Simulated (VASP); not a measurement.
Method: PBE GGA, VASP's PBE PAW potentials (set 64) (plane waves; VASP).

Input for VASP

File KPOINTS:
```
Automatic mesh
0
Gamma
8 8 8
0 0 0
```

File POSCAR:
```
InP
1
   -0.0000000000     2.7792727242     2.7792727242
    2.7792727242     0.0000000000     2.7792727242
    2.7792727242     2.7792727242    -0.0000000000
In P
1 1
Direct
  0.0000000000   0.0000000000   0.0000000000
  0.2500000000   0.2500000000   0.2500000000
```

INCAR:
```
SYSTEM = InP
PREC = Accurate; ENCUT = 500; LREAL = F
LASPH = T
EDIFF = 1E-6; NELM = 100; ALGO = Normal
LMAXMIX = 4
ISMEAR = 0; SIGMA = 0.05
GGA = PE
IBRION = 2; NSW = 40; ISIF = 3
EDIFFG = -0.02; PSTRESS = 200
LWAVE = F; LCHARG = F
```

POTCAR, in this order: In_d P (PBE.64 set). Program: vasp_std.

Output

**OUTCAR**
```
 ion  position               nearest neighbor table
   1  0.000  0.000  0.000-   2 2.41   2 2.41   2 2.41   2 2.41
   2  0.250  0.250  0.250-   1 2.41   1 2.41   1 2.41   1 2.41
  LATTYP: Found a face centered cubic cell.
 ALAT       =     5.5585454484
 Subroutine PRICEL returns:
 Original cell was already a primitive cell.
 Subroutine GETGRP returns: Found 24 space group operations
The static configuration has the point symmetry T_d .
The dynamic configuration has the point symmetry T_d .
 Subroutine INISYM returns: Found 24 space group operations
 Subroutine IBZKPT returns following result:
 Found     29 irreducible k-points:

 Following reciprocal coordinates:
            Coordinates               Weight
  0.000000  0.000000  0.000000      1.000000
  0.125000  0.000000  0.000000      8.000000
  0.250000  0.000000  0.000000      8.000000
  0.375000  0.000000  0.000000      8.000000
  0.500000  0.000000  0.000000      4.000000
  0.125000  0.125000  0.000000      6.000000
  0.250000  0.125000  0.000000     24.000000
  0.375000  0.125000  0.000000     24.000000
  0.500000  0.125000  0.000000     24.000000
 -0.375000  0.125000  0.000000     24.000000
 -0.250000  0.125000  0.000000     24.000000
 -0.125000  0.125000  0.000000     12.000000
  0.250000  0.250000  0.000000      6.000000
  0.375000  0.250000  0.000000     24.000000
  0.500000  0.250000  0.000000     24.000000
 -0.375000  0.250000  0.000000     24.000000
 -0.250000  0.250000  0.000000     12.000000
  0.375000  0.375000  0.000000      6.000000
  0.500000  0.375000  0.000000     24.000000
 -0.375000  0.375000  0.000000     12.000000
  0.500000  0.500000  0.000000      3.000000
  0.375000  0.250000  0.125000     24.000000
  0.500000  0.250000  0.125000     48.000000
 -0.375000  0.250000  0.125000     24.000000
...
```

### OSZICAR
```
       N       E                     dE             d eps       ncg     rms          rms(c)
DAV:   1     0.112950894249E+03    0.11295E+03   -0.85598E+03   764   0.158E+03
DAV:   2    -0.118294235900E+01   -0.11413E+03   -0.11038E+03   799   0.334E+02
DAV:   3    -0.821052963856E+01   -0.70276E+01   -0.69902E+01   979   0.876E+01
DAV:   4    -0.839598597749E+01   -0.18546E+00   -0.18535E+00   890   0.153E+01
DAV:   5    -0.840469305264E+01   -0.87071E-02   -0.87069E-02  1136   0.277E+00    0.741E+00
DAV:   6    -0.794216263392E+01    0.46253E+00   -0.77795E-01  1082   0.190E+01    0.438E+00
DAV:   7    -0.789278258312E+01    0.49380E-01   -0.29765E-01  1038   0.567E+00    0.149E+00
DAV:   8    -0.789197145129E+01    0.81113E-03   -0.28656E-02  1011   0.273E+00    0.596E-01
DAV:   9    -0.789239159444E+01   -0.42014E-03   -0.23530E-03  1005   0.946E-01    0.256E-01
DAV:  10    -0.789245822235E+01   -0.66628E-04   -0.25809E-04  1121   0.169E-01    0.173E-01
DAV:  11    -0.789250766378E+01   -0.49441E-04   -0.23247E-04   804   0.204E-01    0.198E-01
DAV:  12    -0.789251363653E+01   -0.59728E-05   -0.34780E-05   794   0.455E-02    0.379E-02
DAV:  13    -0.789251362397E+01    0.12555E-07   -0.31035E-06   941   0.121E-02
   1 F= -.25327837E+01 E0= -.25327837E+01  d E =-.253278E+01
```

**OUTCAR**
```
------------------------ aborting loop because EDIFF is reached ----------------------------------------
  FORCE on cell =-STRESS in cart. coord.  units (eV):
  Direction    XX          YY          ZZ          XY          YZ          ZX
  --------------------------------------------------------------------------------------
  Total        5.3471471      5.3471471      5.3471471      0.0000000      0.0000000      0.0000000
  in kB      199.5304683    199.5304683    199.5304683      0.0000000      0.0000000      0.0000000
  external PRESSURE =      -0.4695317 kB  Pullay stress =     200.0000000 kB
  volume of cell :       42.94
      direct lattice vectors                 reciprocal lattice vectors
     0.000000000  2.779272724  2.779272724    -0.179903180  0.179903180  0.179903180
     2.779272724  0.000000000  2.779272724     0.179903180 -0.179903180  0.179903180
     2.779272724  2.779272724  0.000000000     0.179903180  0.179903180 -0.179903180
  FREE ENERGIE OF THE ION-ELECTRON SYSTEM (eV)
  ---------------------------------------------------
  free  energy   TOTEN  =        -7.8925136240 eV

  energy  without entropy=       -7.8925136240  energy(sigma->0) =       -7.89251362
  enthalpy is  TOTEN    =        -2.5327837179 eV   P V=        5.3597299061

 reached required accuracy - stopping structural energy minimisation
```
(Selected blocks of OUTCAR.)

The compound is InP in the zinc blende structure. It was relaxed first under an external pressure of 20 GPa. Zinc blende is no longer the stable phase at this pressure (InP turns to rock salt well below it), but the cell's symmetry keeps the structure in the run.
